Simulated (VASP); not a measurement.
OSZICAR of a VASP run on Sr8Ti8FO23:

### OSZICAR
```
       N       E                     dE             d eps       ncg     rms          rms(c)
DAV:   1    -0.386261025184E+03   -0.38626E+03   -0.13983E+01   336   0.176E+01    0.133E+01
DAV:   2    -0.384878731059E+03    0.13823E+01   -0.38359E+00   344   0.747E+00    0.470E+00
DAV:   3    -0.385074875862E+03   -0.19614E+00   -0.73584E-01   404   0.283E+00    0.303E+00
DAV:   4    -0.385017689003E+03    0.57187E-01   -0.26520E-01   392   0.177E+00    0.171E+00
DAV:   5    -0.385028033076E+03   -0.10344E-01   -0.37154E-02   384   0.508E-01    0.108E+00
DAV:   6    -0.385024014177E+03    0.40189E-02   -0.14025E-02   408   0.473E-01    0.530E-01
DAV:   7    -0.385024167127E+03   -0.15295E-03   -0.27768E-03   352   0.136E-01    0.276E-01
DAV:   8    -0.385023913583E+03    0.25354E-03   -0.66163E-04   428   0.101E-01    0.150E-01
DAV:   9    -0.385023898315E+03    0.15269E-04   -0.16084E-04   332   0.398E-02    0.777E-02
DAV:  10    -0.385023881820E+03    0.16495E-04   -0.54075E-05   292   0.282E-02    0.434E-02
DAV:  11    -0.385023880171E+03    0.16489E-05   -0.16841E-05   188   0.146E-02
   1 F= -.38502388E+03 E0= -.38502388E+03  d E =-.232441E-10
```

Problem. Which electronic solver shows in the log?

Solution. It is blocked Davidson (ALGO = Normal, or the opening steps of other solvers). The INCAR had ALGO = Normal.

Problem. Can the final energy be trusted as converged?

Solution. The run converged. It stopped with EDIFF = 1E-5, NELM = 50 (HSE06 screened hybrid, plane waves, VASP's PBE PAW potentials (set 64)).  The cell is charged, with a uniform compensating background. The supercell is sampled at Γ alone, which is coarse: total energies, pressure and levels can be off, energies of defects by several tenths of an eV.

The cell is a 2×2×2 supercell of cubic perovskite SrTiO3 with fluorine in place of one oxygen, charge +1. Its Ti atoms sit off-centre in their octahedra, unlike in the ideal cubic phase. The cell's shape comes from a PBE relaxation. The run is not spin-polarised, so no state with unpaired spins was tried.
